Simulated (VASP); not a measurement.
```
Pb
1.0
    3.55613     0.00000     0.00000
    0.00000     3.55613     0.00000
    0.00000     0.00000    25.29806
Pb
4
Cartesian
  0.00000   1.77807   8.87719
  1.77807   0.00000  11.39174
  0.00000   1.77807  13.90632
  1.77807   0.00000  16.42087
```

Level of theory: PBE GGA, VASP's PBE PAW potentials (set 64) (plane waves; VASP). Run with PREC = Normal, EDIFF = 1E-5, 400 eV cut-off, 8×8×1 Γ-centred mesh, first-order Methfessel-Paxton smearing of 0.10 eV, potentials Pb_d.

Question: The ions are relaxed. Give the cell that the relaxation ends in.

Answer: 
```
Pb
1.0
    3.55613     0.00000     0.00000
    0.00000     3.55613     0.00000
    0.00000     0.00000    25.29806
Pb
4
Cartesian
  0.00000   1.77807   8.92024
  1.77807   0.00000  11.26968
  0.00000   1.77807  14.02837
  1.77807   0.00000  16.37782
```

Question: How much energy does the relaxation gain?

Answer: The energy (σ→0) changes by -21.0 meV/atom, in 7 ionic steps.

```json
[
 {"step": "1", "E(σ→0) (eV)": "-13.6892", "max force (eV/Å)": "0.576", "pressure (GPa)": "-0.64", "volume (Å³)": "319.92"},
 {"step": "2", "E(σ→0) (eV)": "-13.7246", "max force (eV/Å)": "0.438", "pressure (GPa)": "-0.62", "volume (Å³)": "319.92"},
 {"step": "3", "E(σ→0) (eV)": "-13.7669", "max force (eV/Å)": "0.131", "pressure (GPa)": "-0.47", "volume (Å³)": "319.92"},
 {"step": "4", "E(σ→0) (eV)": "-13.7713", "max force (eV/Å)": "0.041", "pressure (GPa)": "-0.40", "volume (Å³)": "319.92"},
 {"step": "5", "E(σ→0) (eV)": "-13.7715", "max force (eV/Å)": "0.052", "pressure (GPa)": "-0.35", "volume (Å³)": "319.92"},
 {"step": "6", "E(σ→0) (eV)": "-13.7720", "max force (eV/Å)": "0.039", "pressure (GPa)": "-0.37", "volume (Å³)": "319.92"},
 {"step": "7", "E(σ→0) (eV)": "-13.7732", "max force (eV/Å)": "0.028", "pressure (GPa)": "-0.37", "volume (Å³)": "319.92"}
]
```

The cell is a thin slab with vacuum, built from Pb (fcc): (100) face.
